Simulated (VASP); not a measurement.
Here is a VASP 6.6.1 calculation.

INCAR

```
SYSTEM = CdP2C
PREC = Accurate
ENCUT = 520
EDIFF = 1E-6
ISMEAR = -1
SIGMA = 0.02
LREAL = .False.
LASPH = .True.
NELM = 100
ALGO = Normal
ISIF = 2
LWAVE = .False.
LCHARG = .True.
GGA = PE
LELF = .True.
LVHAR = .True.
NBANDS = 21
```

Contents of KPOINTS:

```
regular mesh
0
Gamma
  9 9 2
  0 0 0
```

The input POSCAR:

```
CdP2C
1.0
    2.8780504675      0.0000000000      0.0000000000
   -1.4390252338      2.4924648183      0.0000000000
    0.0000000000      0.0000000000      8.9238033731
Cd C P
1 1 2
Direct
    0.3333333333      0.6666666667      0.0895394088
    0.6666666667      0.3333333333      0.5155916076
    0.3333333333      0.6666666667      0.4212765494
    0.6666666667      0.3333333333      0.7235924341
```

Potentials or basis: VASP PAW PBE potentials, release 64 (Cd, C, P).

Run with:

```bash
$ cat potpaw_PBE.64/Cd/POTCAR potpaw_PBE.64/C/POTCAR potpaw_PBE.64/P/POTCAR > POTCAR
$ mpirun -np 1 vasp_std > vasp.out
```

Problem. What does it give for the band gap on the k mesh?

Solution. None (metal or under the smearing width).

Problem. What does it give for the largest force?

Solution. 0.278 eV/Å.

Stress tensor (GPa, compression positive):
```
1.63 0.00 0.00
0.00 1.63 0.00
0.00 0.00 1.86
```

Run time: the PBE single point behind this (4 atoms in its input) took 15 s (wall time) on one MPI rank of Intel Xeon 6975P-C (Granite Rapids). The host was shared with other jobs, which can slow a run.
